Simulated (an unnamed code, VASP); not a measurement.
# Two plane-wave programs on SiB

INCAR

```
ALGO = Normal
EDIFF = 1E-7
EDIFFG = -0.04
ENCUT = 600
GGA = PE
IBRION = 2
ISIF = 3
ISMEAR = 0
LASPH = True
LCHARG = False
LREAL = False
LWAVE = False
NELM = 100
NSW = 90
PREC = Accurate
SIGMA = 0.1
```

Contents of KPOINTS:

```
k-points
0
Gamma
  9 9 6
```

POSCAR

```
SiB
1.0
    2.8232646851      0.0000000000      0.0000000000
   -1.4116323426      2.4450189389      0.0000000000
    0.0000000000      0.0000000000      3.0486472842
Si B
1 1
Direct
    0.3333333333      0.6666666667      0.5000000000
    0.0000000000      0.0000000000      0.0000000000
```

Input for the unnamed code:

```yaml
crystal:
  lattice:
    - [2.8232646851, 0.0, 0.0]
    - [-1.4116323426, 2.4450189389, 0.0]
    - [0.0, 0.0, 3.0486472842]
  atoms:
    - { symbol: Si, position: [0.3333333333, 0.6666666667, 0.5] }
    - { symbol: B, position: [0.0, 0.0, 0.0] }
basis:
  ecutwfc: 420
kpoints:
  mp_grid: { grid: [9, 9, 6] }
hamiltonian:
  xc: pbe
scf:
  occupations: { method: gaussian, width: 0.1 }
  lower_state_search: "off"
output:
  forces: true
  stress: true
  eigenvalues: true
relax:
  adjacent_minimum: "off"
  f_tol: 0.04
  max_steps: 70
  cell: { stress_tol: 0.4 }
```

Alike in both runs: task relaxation of cell and atoms; functional PBE; k mesh 9 × 9 × 6; occupations gaussian, width 0.1 eV; no spin polarisation.

|  | VASP | unnamed code |
| --- | --- | --- |
| version | VASP 6.6.1 | unnamed code |
| potentials or method | VASP PAW PBE potentials, release 64 (Si, B) | scalar-relativistic, plane waves, PAW |
| plane-wave cutoff (eV) | 600 | 420 |
| valence electrons in the cell | 7 | 7 |

|  | VASP | unnamed code | unnamed code less VASP |
| --- | --- | --- | --- |
| gap on the k mesh at the Fermi level, each at its own relaxed structure (eV) | none | none | - |
| relaxed volume (Å³/atom) | 10.65 | 10.63 | -0.027 |
| relaxed cell length with the largest relative difference (Å) | 2.984 | 2.970 | -0.0141 |
| energy change over the relaxation (meV/atom) | -6 | -6 | +0.1 |

A gap of «none» marks a metal or a gap that the smearing closes.

Cost of the runs:

- unnamed code: 4 s of wall time on 1 thread of an Arm Neoverse V2, started by `dft run input.yaml --threads 1 --pin off --max-ram 2048MiB --backend cpu --events-out ev --progress --plain --runs-dir out`.

Each time is that of a single run on a shared host, so it is rough. The unnamed code's time covers its whole relaxation, of 4 steps. The unnamed code was a development build. These times show the scale of the cost.
